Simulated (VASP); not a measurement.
Data:

```
CELL_PARAMETERS angstrom
      2.96147     0.00000     0.00000
      0.00000     2.96147     0.00000
      0.00000     0.00000     2.96147
ATOMIC_POSITIONS crystal
  Cr 0.00000 0.00000 0.00000
  Cr 0.50000 0.50000 0.50000
```
Starting moments (μB, in the order of the record's atoms Cr Cr): 2.7 -2.7.

The numbers are results of r2SCAN meta-GGA, VASP's PBE PAW potentials (set 64) (plane waves; VASP), not measurements. Numerical set-up: 480 eV cut-off, 12×12×12 Γ-centred mesh, first-order Methfessel-Paxton smearing of 0.10 eV, potentials Cr_pv.

Each relaxation starts from this cell; other phases were not tried.

**Question.** The cell is relaxed at 5 GPa. What happens?

**Answer.** The volume per atom goes from 12.99 to 12.44 Å³ (-4.2 %), and the cell becomes a = 2.9195 Å, b = 2.9195 Å, c = 2.9195 Å, α = 90.00°, β = 90.00°, γ = 90.00°, space group Im-3m.

**Question.** The cell is relaxed at 10 GPa. What happens?

**Answer.** The volume per atom goes from 12.99 to 12.02 Å³ (-7.5 %), and the cell becomes a = b = c = 2.8860 Å, α = β = γ = 90.00°, space group Im-3m.

Failed runs are left out, and for metals the shear rows, which the mesh's noise covers.

The compound is Cr in the bcc, AFM order structure. The spin order is the one that the start imposed; others were not tried in this run.
